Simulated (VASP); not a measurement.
Data:

```
CELL_PARAMETERS angstrom
      1.49667     0.86410     5.22524
     -1.49667     0.86410     5.22524
      0.00000    -1.72821     5.22524
ATOMIC_POSITIONS crystal
  Na 0.50000 0.50000 0.50000
  Cu 0.00000 0.00000 0.00000
  O  0.73312 0.73312 0.73312
  O  0.26688 0.26688 0.26688
```

All values below come from PBEsol GGA, VASP's PBE PAW potentials (set 64) (plane waves; VASP 6.6.1). Run with 520 eV cut-off, 13×13×13 Γ-centred mesh, tetrahedra with Blöchl corrections, potentials Na_pv Cu O.

The cores are frozen, which limits the accuracy of field gradients. The run has a spin-polarised start. Other spin orders were not tried in this run.

Question: Give the principal components of the electric field gradient (V/Å²) and the asymmetry η at each nucleus.

Answer: 
| atom | Vxx | Vyy | Vzz | η |
|---|---|---|---|---|
| Na1 | 6.4 | 6.4 | -12.9 | 0.00 |
| Cu2 | -1.2 | -1.2 | 2.5 | 0.00 |
| O3 | 7.1 | 7.1 | -14.2 | 0.00 |
| O4 | 7.1 | 7.1 | -14.2 | 0.00 |

The structure comes from a computed database's NaCuO2 entry (R-3m); its copper sits in octahedra. The known compound is instead monoclinic, with square-planar Cu(III), so these field gradients, above all copper's, don't stand for it. The R-3m cell was relaxed first.
